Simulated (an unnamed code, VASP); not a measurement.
# Cross-check of Zn4SeS3 (ordered alloy, x = 0.25, built in the cubic cell of 8 atoms (invented)) between VASP and the unnamed code, part 2 of 2

Aim: how closely do two programs agree when they are given the same cell, functional and k mesh? The cell is generated by rule, not measured, and may not be a known phase. The cell is taken from a series of runs on this material, whose earlier steps may have relaxed, scaled, displaced or heated it; both programs get it as it stands.

VASP 6.6.1 and the unnamed code.

So far: The structure; VASP: relaxation of cell and atoms, r2SCAN, pair 1.

**3. The unnamed code: relaxation of cell and atoms, r2SCAN, pair 1**

Level of this step: the unnamed code beside VASP: Kohn-Sham DFT, plane waves, r2SCAN (unnamed code).

The unnamed code runs on its PAW soft_1 files.

The same cell, functional and mesh now go to the unnamed code, which takes its cutoff from its data sets.

input.yaml reads:

```yaml
crystal:
  lattice:
    - [5.4591362041, 0.0, 0.0]
    - [0.0, 5.4591362041, 0.0]
    - [0.0, 0.0, 5.4591362041]
  atoms:
    - { symbol: Se, position: [0.0, 0.0, 0.0] }
    - { symbol: S, position: [0.0, 0.5, 0.5] }
    - { symbol: S, position: [0.5, 0.0, 0.5] }
    - { symbol: S, position: [0.5, 0.5, 0.0] }
    - { symbol: Zn, position: [0.2563460174, 0.2563460174, 0.2563460174] }
    - { symbol: Zn, position: [0.2563460174, 0.7436539826, 0.7436539826] }
    - { symbol: Zn, position: [0.7436539826, 0.2563460174, 0.7436539826] }
    - { symbol: Zn, position: [0.7436539826, 0.7436539826, 0.2563460174] }
kpoints:
  mp_grid: { grid: [4, 4, 4] }
hamiltonian:
  xc: r2scan
  pseudopotentials: { kind: paw, paw: { folder: soft_1 } }
scf:
  occupations: { method: fixed }
output:
  forces: true
  stress: true
  eigenvalues: true
relax:
  adjacent_minimum: "off"
  f_tol: 0.001
  max_steps: 60
  cell: { stress_tol: 0.01 }
```

The run is started by

```bash
dft run input.yaml --threads 8 --pin off --max-ram 16384MiB --backend cpu --events-out ev --progress --plain --runs-dir out
```

Numbers of over 12 decimals in the logs are rounded to 6 here.

The log of the run:

```text
Engine: dft, x86_64-unknown-linux-gnu
Pseudopotentials: kind: paw
Pseudopotential: Se, paw, valence charge 16, recommended cutoff 500 eV (meta_gga), soft_1/Se.paw
Pseudopotential: S, paw, valence charge 6, recommended cutoff 500 eV (meta_gga), soft_1/S.paw
Pseudopotential: Zn, paw, valence charge 12, recommended cutoff 500 eV (meta_gga), soft_1/Zn.paw
Functional definition: r2SCAN
  parameter k0 = 0.174
  parameter k1 = 0.065
  parameter a1 = 4.9479
  exchange = r2scan_x(k0 = k0, k1 = k1, a1 = a1)
  correlation = r2scan_c
Crystal: 8 atoms, lattice volume = 162.694 Å³
Basis set: ecut = 500 eV, 4139 PW (Γ), exchange–correlation on 160×160×160 points (64 copies of the dense FFT grid, shifted against one another)
Bands: 50, of which v1, the nominal top of the filled ones, is band 41 counted from 1 (40 counted from 0)
Symmetry: 24 space group operations
Space group: P-43m (ITA 215), of the structure as read, at distance tolerance 5.5e-5 Å
k-points: 10 of 64 (time reversal used)
Non-local potential: Se, projectors of the file, l = 0: 2, l = 1: 2, l = 2: 3, l = 3: 1
Non-local potential: S, projectors of the file, l = 0: 2, l = 1: 2, l = 2: 1
Non-local potential: Zn, projectors of the file, l = 0: 2, l = 1: 2, l = 2: 3, l = 3: 1
PAW form: soft (Blöchl's): semilocal exchange-correlation on the pseudo side does not see the compensation charge
PAW frozen core: Se, regenerated for the run's functional (the file was generated under x = pbe(κ = 0.804, μ = 0.219515), c = pbe(β = 0.066725))
PAW frozen core: S, regenerated for the run's functional (the file was generated under x = pbe(κ = 0.804, μ = 0.219515), c = pbe(β = 0.066725))
PAW frozen core: Zn, regenerated for the run's functional (the file was generated under x = pbe(κ = 0.804, μ = 0.219515), c = pbe(β = 0.066725))
PAW one-centre angular grid: Se, 590 points (default); XC on 160 Gauss nodes
PAW one-centre angular grid: S, 302 points (default); XC on 160 Gauss nodes
PAW one-centre angular grid: Zn, 590 points (default); XC on 160 Gauss nodes
Initial density: superposition of atomic densities (chi_scale 0.1, normalization cell, long waves kept (reshape's long-wave potential 0.03 eV rms))
Initial wavefunctions: pseudopotential atomic-orbital guess
Functional: x = r2scan, c = r2scan; τ floored in thin density (d = 2e-4 eV/Å³)
SCF iter   1: F=—  HF=-21506.463595 eV  |F-HF|=—  |Δ(HF+E_count)|=         —  Δρ=6.15e-2  dr2=3.60e0  dr2_τ=5.01e-2  ethr=3.10e-3  ⟨swp⟩=5.2  Hψ=1976  notcnv=0  defer=48
preconditioner: auto → Resta (q_TF=auto, 2.434 Å⁻¹)  ε∞=5.1  [insulator: Δε(μ)=2.244 eV  Ē_g=12.170 eV  n_scr=32 (ndim 8)  ℏωp=24.7 eV  f_vac=0.002  ε∞_Penn≈5.1]
SCF iter   2: F=—  HF=-21505.857605 eV  |F-HF|=—  |Δ(HF+E_count)|=   6.06e-1  Δρ=1.92e-2  dr2=4.86e-1  dr2_τ=7.68e-3  ethr=3.10e-3  ⟨swp⟩=2.3  Hψ=964  notcnv=0  defer=44
SCF iter   3: F=—  HF=-21505.813009 eV  |F-HF|=—  |Δ(HF+E_count)|=   4.46e-2  Δρ=1.36e-2  dr2=2.03e-1  dr2_τ=1.90e-3  ethr=5.92e-4  ⟨swp⟩=2.0  Hψ=934  notcnv=0  defer=63
SCF iter   4: F=—  HF=-21505.803571 eV  |F-HF|=—  |Δ(HF+E_count)|=   9.44e-3  Δρ=4.14e-3  dr2=1.89e-2  dr2_τ=2.06e-4  ethr=2.47e-4  ⟨swp⟩=2.6  Hψ=830  notcnv=0  defer=67
SCF iter   5: F=—  HF=-21505.808704 eV  |F-HF|=—  |Δ(HF+E_count)|=   5.13e-3  Δρ=8.78e-4  dr2=1.05e-3  dr2_τ=8.32e-5  ethr=2.31e-5  ⟨swp⟩=2.0  Hψ=915  notcnv=0  defer=70
SCF iter   6: F=—  HF=-21505.808654 eV  |F-HF|=—  |Δ(HF+E_count)|=   4.95e-5  Δρ=4.34e-4  dr2=1.92e-4  dr2_τ=3.58e-6  ethr=1.28e-6  ⟨swp⟩=2.0  Hψ=899  notcnv=0  defer=69
SCF iter   7: F=—  HF=-21505.808749 eV  |F-HF|=—  |Δ(HF+E_count)|=   9.43e-5  Δρ=1.87e-4  dr2=4.87e-5  dr2_τ=6.03e-7  ethr=2.34e-7  ⟨swp⟩=2.0  Hψ=881  notcnv=0  defer=54
SCF iter   8: F=—  HF=-21505.808749 eV  |F-HF|=—  |Δ(HF+E_count)|=   1.76e-8  Δρ=6.61e-5  dr2=2.90e-6  dr2_τ=3.44e-8  ethr=5.93e-8  ⟨swp⟩=2.0  Hψ=881  notcnv=0  defer=40
SCF iter   9: F=—  HF=-21505.808751 eV  |F-HF|=—  |Δ(HF+E_count)|=   2.07e-6  Δρ=1.25e-5  dr2=1.32e-7  dr2_τ=3.85e-9  ethr=3.53e-9  ⟨swp⟩=2.0  Hψ=715  notcnv=0  defer=42
SCF iter  10: F=-21505.808751 eV  HF=-21505.808751 eV  |F-HF|=1.34e-9  |Δ(HF+E_count)|=   4.94e-8  Δρ=1.43e-6  dr2=4.43e-9  dr2_τ=4.06e-10  ethr=1.22e-10  ⟨swp⟩=16.2  Hψ=2971  notcnv=0
SCF 1 converged in 10 iterations: F = -21505.808751 eV  dr2 = 4.43e-9
  greatest PAW one-centre occupation: 1.000 electrons in one spin orbital (limit 2), on the Se atom at site 0 (counted from 0), in its partial waves of l = 2
relax step   1: F+E_penalty+E_count = -21505.80875088 eV  Δ(F+E_penalty+E_count) = +0.000e0 eV  max|allowed force component| = 2.423e-4 eV/Å  Δτ_max = 0.0000 Å  P = -0.001 GPa  Ω = 162.694 Å³  (10 SCF iters, dr2 threshold 1.00e-7 eV, accepted)
Initial density: handed on by an earlier stage of this run
Initial wavefunctions: pseudopotential atomic-orbital guess (no wavefunctions were taken with the density)
iter 1 solved again at ethr=1.09e-7 eV; its pass at ethr=3.10e-3 eV (dr2=8.93e-5 eV) is discarded
SCF iter   1: F=—  HF=-21505.808757 eV  |F-HF|=—  |Δ(HF+E_count)|=         —  Δρ=2.62e-6  dr2=8.24e-9  dr2_τ=4.21e-10  ethr=1.09e-7  ⟨swp⟩=3.9  Hψ=3480  notcnv=0  defer=69
eigensolver tolerance schedule: the retry pair's looser diagonalisation over-reported the residual by 10833.97 of it (diagonalisation noise at 0.61 of the residual, at the tolerance the schedule requests for it); recorded, not acted on — ethr = c·dr2/N_el stays at c = 1.0e-1
preconditioner: auto → Resta (q_TF=auto, 2.434 Å⁻¹)  ε∞=5.6  [insulator: Δε(μ)=2.396 eV  Ē_g=11.484 eV  n_scr=32 (ndim 8)  ℏωp=24.7 eV  f_vac=0.043  ε∞_Penn≈5.6]
SCF iter   2: F=—  HF=-21505.808751 eV  |F-HF|=—  |Δ(HF+E_count)|=   6.27e-6  Δρ=1.21e-6  dr2=2.16e-9  dr2_τ=4.81e-11  ethr=1.01e-11  ⟨swp⟩=3.8  Hψ=1432  notcnv=0  defer=55
SCF iter   3: F=—  HF=-21505.808751 eV  |F-HF|=—  |Δ(HF+E_count)|=  4.73e-10  Δρ=7.68e-7  dr2=9.95e-10  dr2_τ=1.28e-11  ethr=2.64e-12  ⟨swp⟩=2.0  Hψ=881  notcnv=0  defer=55
SCF iter   4: F=—  HF=-21505.808751 eV  |F-HF|=—  |Δ(HF+E_count)|=  9.46e-11  Δρ=3.08e-7  dr2=2.44e-10  dr2_τ=3.98e-12  ethr=1.21e-12  ⟨swp⟩=2.6  Hψ=852  notcnv=0  defer=55
SCF iter   5: F=—  HF=-21505.808751 eV  |F-HF|=—  |Δ(HF+E_count)|=  9.46e-11  Δρ=1.06e-7  dr2=3.00e-11  dr2_τ=5.34e-13  ethr=1.00e-12  ⟨swp⟩=1.0  Hψ=471  notcnv=0  defer=55
SCF iter   6: F=—  HF=-21505.808751 eV  |F-HF|=—  |Δ(HF+E_count)|=  1.46e-11  Δρ=5.95e-8  dr2=4.78e-12  dr2_τ=1.44e-13  ethr=1.00e-12  ⟨swp⟩=1.0  Hψ=471  notcnv=0  defer=55
SCF iter   7: F=-21505.808751 eV  HF=-21505.808751 eV  |F-HF|=3.64e-12  |Δ(HF+E_count)|=  7.28e-12  Δρ=3.03e-8  dr2=9.01e-13  dr2_τ=1.29e-14  ethr=1.00e-12  ⟨swp⟩=17.4  Hψ=3298  notcnv=0
SCF 2 converged in 7 iterations: F = -21505.808751 eV  dr2 = 9.01e-13
relax step   2: F+E_penalty+E_count = -21505.80875089 eV  Δ(F+E_penalty+E_count) = -1.786e-9 eV  max|allowed force component| = 2.423e-4 eV/Å  Δτ_max = 0.0000 Å  P = -0.001 GPa  Ω = 162.694 Å³  stress off target by 1.23e-3 GPa  SCF on the basis re-selected at this cell (its energy is not comparable with the rows above)  (7 SCF iters)
basis re-selected at this cell: Δ(F+E_penalty+E_count) = -1.786e-9 eV, ΔP = -0.000 GPa vs the last step (what re-selecting the basis moved, of the pressure what is left beyond the Pulay correction that the steps carried, after the strain that the cell walked since its last selection, with what the two solves' SCF thresholds leave and, on support functions, any second-order correction that the steps lacked; it is no m [...]
SCF converged after 7 iterations
Free energy (F): -21505.808751 eV
Harris-Foulkes:  -21505.808751 eV  (|F-HF|=3.64e-12)
Internal energy: -21505.808751 eV  (E = F + TS)
E sigma→0 (E₀):  -21505.808751 eV
Fermi energy:    5.806460 eV
--- Per-component energies (eV) ---
  E_band       = -410.723006
  E_kinetic    = 1012.398012
  E_local      = -11903.671692  (includes V_loc(G=0)·N_el)
  E_nonlocal   = 3054.865496
  E_hartree    = 4971.647140
  E_xc         = -612.281092
  E_vxc        = -569.500284  (∫ρ·V_xc dr)
  E_paw        = -11658.299600  (= ΣΔE_a)
  E_vpaw       = -1975.939384  (= ΣTr[D̂ρ^β])
  E_aug_tail   = 0.000290  (compensation charges beyond the density's cutoff)
  E_vtau       = 27.830182  (kinetic-family band-sum trace: ∫τ·v_τ [+ j·A + Jᵃ·Aᵃ] dr)
  E_ewald      = -6367.642778
  E_core_change = -2.824528  (= ΣΔE_core)
  E_smearing   = -0.000000  (= −TS)
  E_closure    = -0.000000  (closes the sum)
  Σ components = -21505.808751   (vs F -21505.808751, Δ=0.00e0)
--- Forces (eV/Å), atoms counted from 1 ---
  atom   1  Se    -0.00000000     0.00000000    -0.00000000
  atom   2  S     -0.00000000     0.00000000    -0.00000000
  atom   3  S     -0.00000000     0.00000000    -0.00000000
  atom   4  S     -0.00000000    -0.00000000    -0.00000000
  atom   5  Zn     0.00024229     0.00024229     0.00024229
  atom   6  Zn     0.00024229    -0.00024229    -0.00024229
  atom   7  Zn    -0.00024229     0.00024229    -0.00024229
  atom   8  Zn    -0.00024229    -0.00024229     0.00024229
  max |Σ_I F_I| component: 7.83e-17 eV/Å
--- Stress (GPa, compression-positive) ---
       -0.001227       0.000000       0.000000
        0.000000      -0.001227      -0.000000
       -0.000000      -0.000000      -0.001227
  P = ⅓ Tr σ = -0.0012 GPa (-0.012 kbar)
--- Band table (eV; the first three rows and the last of 10) ---
  k-point 0: bands = [... 37 lower, 3.5794, 5.8065, 5.8065, 5.8065, 8.2025, 9.2109, 9.5114, 9.5114, ... 5 higher]
  k-point 1: bands = [... 37 lower, 3.7741, 4.7322, 5.3877, 5.3877, 9.3153, 9.7533, 10.2230, 10.3609, ... 5 higher]
  k-point 2: bands = [... 37 lower, 4.3340, 4.3340, 4.6922, 4.6922, 10.3907, 10.5074, 10.7053, 10.7708, ... 5 higher]
  k-point 9: bands = [... 37 lower, 4.7589, 5.1762, 5.1762, 5.1762, 9.3294, 9.3294, 9.3294, 9.6108, ... 5 higher]
--- Relaxed structure (1 steps of the walk, 1 accepted, 1 SCFs on fresh bases) ---
  F+E_penalty+E_count = -21505.80875089 eV   max|allowed force component| = 2.423e-4 eV/Å   (the final SCF, on the basis selected at the relaxed cell)
  cell:  # Å, volume = 162.6941 Å³
    - [5.4591362041, 0.0, 0.0]
    - [0.0, 5.4591362041, 0.0]
    - [0.0, 0.0, 5.4591362041]
  atoms:
    - { symbol: Se, position: [0.0, 0.0, 0.0] }
    - { symbol: S, position: [0.0, 0.500000, 0.500000] }
    - { symbol: S, position: [0.500000, 0.0, 0.500000] }
    - { symbol: S, position: [0.500000, 0.500000, 0.0] }
    - { symbol: Zn, position: [0.256346, 0.256346, 0.256346] }
    - { symbol: Zn, position: [0.256346, 0.743654, 0.743654] }
    - { symbol: Zn, position: [0.743654, 0.256346, 0.743654] }
    - { symbol: Zn, position: [0.743654, 0.743654, 0.256346] }
```

Wall time 8.7 s (8 threads of Intel Xeon at 2.70GHz, shared host); peak memory 0.93 GiB.

**4. Comparison**

Known differences besides the potentials themselves: VASP keeps PBE cores, the unnamed code makes them for the functional; fixed occupations in the unnamed code, narrow Gaussian smearing in VASP; the data sets hold 82 valence electrons in the unnamed code (on its PAW soft_1 files) and 72 in VASP; the cutoff is 500 eV in the unnamed code and 550 eV in VASP; the unnamed code adds a Pulay correction to the stress that steers its cell, VASP none. Total energies have different zeros and are not compared.

Compared:

```csv
quantity,unnamed code,VASP,difference
volume (Å³),162.69,163.02,-0.20 %
"edge a after relaxation, in the typed setting (Å)",5.459,5.463,-0.07 %
```

**5. VASP: relaxation of cell and atoms, r2SCAN, pair 2**

The relaxed volume is the usual yardstick between codes: in a stiff, nearly cubic crystal its relative difference is about their pressure difference at one cell divided by the bulk modulus.

INCAR reads:

```
SYSTEM = Zn4SeS3
PREC = Accurate
ENCUT = 550
EDIFF = 1E-07
NELM = 120
ISMEAR = 0
SIGMA = 0.02
LREAL = .FALSE.
ALGO = Normal
METAGGA = R2SCAN
LASPH = .TRUE.
NBANDS = 44
LORBIT = 11
LWAVE = .FALSE.
LCHARG = .FALSE.
ISIF = 3
IBRION = 2
NSW = 80
EDIFFG = -0.005
GGA_COMPAT = .FALSE.
NELMIN = 4
EFERMI = MIDGAP
LMIXTAU = .TRUE.
KPAR = 2
```

POSCAR reads:

```
Zn4SeS3
1.0
    5.4745000000      0.0000000000      0.0000000000
    0.0000000000      5.4745000000      0.0000000000
    0.0000000000      0.0000000000      5.4745000000
Se S Zn
1 3 4
Direct
    0.0000000000      0.0000000000      0.0000000000
    0.0000000000      0.5000000000      0.5000000000
    0.5000000000      0.0000000000      0.5000000000
    0.5000000000      0.5000000000      0.0000000000
    0.2500000000      0.2500000000      0.2500000000
    0.2500000000      0.7500000000      0.7500000000
    0.7500000000      0.2500000000      0.7500000000
    0.7500000000      0.7500000000      0.2500000000
```

KPOINTS reads:

```
Automatic mesh
0
Gamma
4 4 4
0 0 0
```

Potentials, in the order of the species: Se, S and Zn (PBE family, release 64).

The run is started by

```bash
mpirun -np 2 vasp_std
```

The log of the run:

```text
[banner, memory and clock lines left out]
running    2 mpi-ranks, on    1 nodes
[...]
[... a notice as in an earlier step ...]

 LDA part: xc-table for (None), standard interpolation
 POSCAR, INCAR and KPOINTS ok, starting setup
[...]
entering main loop
       N       E                     dE             d eps       ncg     rms          rms(c)
DAV:   1     0.523382933719E+03    0.52338E+03   -0.34983E+04   880   0.206E+03
DAV:   2    -0.152113886626E+02   -0.53859E+03   -0.52389E+03   880   0.465E+02
DAV:   3    -0.900490952279E+02   -0.74838E+02   -0.73826E+02  1004   0.158E+02
DAV:   4    -0.933321658838E+02   -0.32831E+01   -0.32721E+01  1020   0.326E+01
[...]
DAV:  27    -0.813613767694E+02   -0.18504E-06   -0.24840E-07   720   0.293E-03    0.109E-03
DAV:  28    -0.813613765069E+02    0.26247E-06   -0.24290E-08   464   0.154E-03    0.289E-04
DAV:  29    -0.813613765135E+02   -0.65347E-08   -0.11330E-08   464   0.697E-04
   1 F= -.81361377E+02 E0= -.81361377E+02  d E =-.813614E+02
[... from here on, the cycles between the ionic steps are left out ...]
   2 F= -.81427249E+02 E0= -.81427249E+02  d E =-.658726E-01
   3 F= -.81441521E+02 E0= -.81441521E+02  d E =-.801448E-01
   4 F= -.81441615E+02 E0= -.81441615E+02  d E =-.802381E-01
   5 F= -.81442212E+02 E0= -.81442212E+02  d E =-.597384E-03
   6 F= -.81443014E+02 E0= -.81443014E+02  d E =-.139898E-02
   7 F= -.81442984E+02 E0= -.81442984E+02  d E =-.136936E-02
[...]
reached required accuracy - stopping structural energy minimisation
```

Parts of OUTCAR (step 5):

```text
  Total       -0.0059798     -0.0059798     -0.0059798      0.0000000     -0.0000000      0.0000000
  in kB       -0.0587969     -0.0587969     -0.0587969      0.0000000     -0.0000000      0.0000000
  external PRESSURE =      -0.0587969 kB  Pullay stress =       0.0000000 kB

 POSITION                                       TOTAL-FORCE (eV/Angst)
 -----------------------------------------------------------------------------------
      0.00000      0.00000      0.00000         0.000000      0.000000      0.000000
      0.00000      2.73097      2.73097         0.000000      0.000000      0.000000
      2.73097     -0.00000      2.73097         0.000000      0.000000      0.000000
      2.73097      2.73097     -0.00000         0.000000      0.000000      0.000000
      1.40041      1.40041      1.40041         0.002261      0.002261      0.002261
      1.40041      4.06153      4.06153         0.002261     -0.002261     -0.002261
      4.06153      1.40041      4.06153        -0.002261      0.002261     -0.002261
      4.06153      4.06153      1.40041        -0.002261     -0.002261      0.002261
 -----------------------------------------------------------------------------------
    total drift:                               -0.000000     -0.000000      0.000000

  FREE ENERGIE OF THE ION-ELECTRON SYSTEM (eV)
  ---------------------------------------------------
  free  energy   TOTEN  =       -81.4429839726 eV

  energy  without entropy=      -81.4429839726  energy(sigma->0) =      -81.44298397

[... 2 parts as in an earlier step ...]

[... 2 further parts left out ...]
[key lines of the parts left out:]
E-fermi :   2.9502
```

**6. The unnamed code: relaxation of cell and atoms, r2SCAN, pair 2**

The same cell, functional, mesh and smearing now go to the unnamed code, which takes its cutoff from its data sets.

The cell is taken from a series of runs on this material, whose earlier steps may have relaxed, scaled, displaced or heated it; both programs get it as it stands.

input.yaml, the sections that differ from step 3:

```yaml
crystal:
  lattice:
    - [5.4745, 0.0, 0.0]
    - [0.0, 5.4745, 0.0]
    - [0.0, 0.0, 5.4745]
  atoms:
    - { symbol: Se, position: [0.0, 0.0, 0.0] }
    - { symbol: S, position: [0.0, 0.5, 0.5] }
    - { symbol: S, position: [0.5, 0.0, 0.5] }
    - { symbol: S, position: [0.5, 0.5, 0.0] }
    - { symbol: Zn, position: [0.25, 0.25, 0.25] }
    - { symbol: Zn, position: [0.25, 0.75, 0.75] }
    - { symbol: Zn, position: [0.75, 0.25, 0.75] }
    - { symbol: Zn, position: [0.75, 0.75, 0.25] }
scf:
  occupations: { method: gaussian, width: 0.02 }
relax:
  adjacent_minimum: "off"
  f_tol: 0.005
  max_steps: 80
  cell: { stress_tol: 0.05 }
# kpoints, hamiltonian, output: as in step 3
```

The run is started by

```bash
dft run input.yaml --threads 8 --pin off --max-ram 16384MiB --backend cpu --events-out ev --progress --plain --runs-dir out
```

The log of the run:

```text
[...]
Crystal: 8 atoms, lattice volume = 164.072 Å³
Basis set: ecut = 500 eV, 4139 PW (Γ), exchange–correlation on 160×160×160 points (64 copies of the dense FFT grid, shifted against one another)
Bands: 50, of which v1, the nominal top of the filled ones, is band 41 counted from 1 (40 counted from 0)
Symmetry: 24 space group operations
[...]
- { symbol: S, position: [0, 0.500000, 0.500000] }
    - { symbol: S, position: [0.500000, 1.1882752826583286e-19, 0.500000] }
    - { symbol: S, position: [0.500000, 0.500000, -1.5967449110721313e-19] }
    - { symbol: Zn, position: [0.256346, 0.256346, 0.256346] }
    - { symbol: Zn, position: [0.256346, 0.743654, 0.743654] }
    - { symbol: Zn, position: [0.743654, 0.256346, 0.743654] }
    - { symbol: Zn, position: [0.743654, 0.743654, 0.256346] }
[key lines of the parts left out:]
SCF converged after 6 iterations
Free energy (F): -21505.808751 eV
Fermi energy:    7.004550 eV
P = ⅓ Tr σ = -0.0012 GPa (-0.012 kbar)
```

Run time: 20 s. Hardware: 8 threads of Intel Xeon at 2.70GHz, shared host; peak memory 0.94 GiB.

**7. Differences**

What differs besides the data sets and the points named for the pairs above, as far as they apply: the data sets hold 82 valence electrons in the unnamed code (on its PAW soft_1 files) and 72 in VASP. Total energies have different zeros and are not compared.

Both answers:

```csv
quantity,unnamed code,VASP,difference
volume (Å³),162.69,162.94,-0.15 %
"edge a after relaxation, in the typed setting (Å)",5.459,5.462,-0.05 %
```

**8. Results**

```
difference in volume (relaxation of cell and atoms, r2SCAN, pair 1) : -0.20 %
difference in volume (relaxation of cell and atoms, r2SCAN, pair 2) : -0.15 %
```

What this shows: The difference in volume is -0.20 % (relaxation of cell and atoms, r2SCAN, pair 1), within the 1.2 % picked in this series as the mark of a large difference, as far as the stopping tolerances let one tell. The data sets hold unlike numbers of valence electrons (82 in the unnamed code and 72 in VASP), so part of the differences may come from the potentials. Such differences can come from data sets, numerical settings and the points named under the comparisons, not from the functional's error against experiment.

[Lines on the potential files, build, host, timing and source positions are cut from VASP's logs without a mark.]

[Logs are printed without paths, hosts, clocks, repeated set-up lines and the standing remarks that a program may print on its own settings, such as how far it seeks lower states.]

[Hosts, paths, dates, database ids (printed as entryN), source tags and the programs' standing remarks are cut or masked in the printed files.]

[VASP runs that did not converge can be left out without a line of their own.]
